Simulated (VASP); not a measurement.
VASP ran on this input.

File KPOINTS:
```
Automatic mesh
0
Gamma
  6 6 4
```

POSCAR:
```
SnS2
1
    1.8299694543    -3.1696003497     0.0000000000
    1.8299694543     3.1696003497    -0.0000000000
   -0.0000000000     0.0000000000     5.9088544401
Sn S
1 2
Direct
  0.0000000000   0.0000000000   0.0000000000
  0.3333330000   0.6666670000   0.2487271819
  0.6666670000   0.3333330000   0.7512728181
```

### INCAR
```
ALGO  =  Normal
EDIFF  =  1E-6
EDIFFG  =  -0.02
ENCUT  =  520
IBRION  =  2
ISIF  =  3
ISMEAR  =  0
LASPH  =  .TRUE.
LCHARG  =  .FALSE.
LMAXMIX  =  4
LMIXTAU  =  .TRUE.
LREAL  =  .FALSE.
LWAVE  =  .FALSE.
METAGGA  =  R2SCAN
NELM  =  100
NSW  =  60
PREC  =  Accurate
SIGMA  =  0.05
SYSTEM  =  SnS2
```

POTCAR, in this order: Sn_d S (PBE.64 set). Program: vasp_std.

Problem. Translate this r2SCAN calculation to the unnamed code.

Solution. One equivalent input (not run):
Unnamed-code input:
```yaml
crystal:
  lattice:
    - [1.8299695, -3.1696003, 0.0000000]
    - [1.8299695, 3.1696003, 0.0000000]
    - [0.0000000, 0.0000000, 5.9088544]
  atoms:
    - { symbol: Sn, position: [0.0000000, 0.0000000, 0.0000000] }
    - { symbol: S, position: [0.3333330, 0.6666670, 0.2487272] }
    - { symbol: S, position: [0.6666670, 0.3333330, 0.7512728] }
kpoints:
  mp_grid: { grid: [6, 6, 4] }
hamiltonian:
  xc: r2scan
  pseudopotentials: { kind: paw }
scf:
  occupations: { method: gaussian, width: 0.05 }
  max_iter: 100
relax:
  max_steps: 60
  f_tol: 0.02
  cell: {}
output: { forces: true, stress: true, eigenvalues: true }
```
Limits of the translation: each code has its own PAW files, so the cut-off isn't converted (ENCUT is set for VASP's; basis.ecutwfc is left out, and the unnamed code then takes the one that its files recommend); the unnamed code stops its SCF on the density residual and VASP on the energy change (EDIFF).

The compound is SnS2 in the 1T layered structure. This run relaxes it. Symmetry was kept, so distortions that lower it aren't found. The start is the result of an earlier pass.
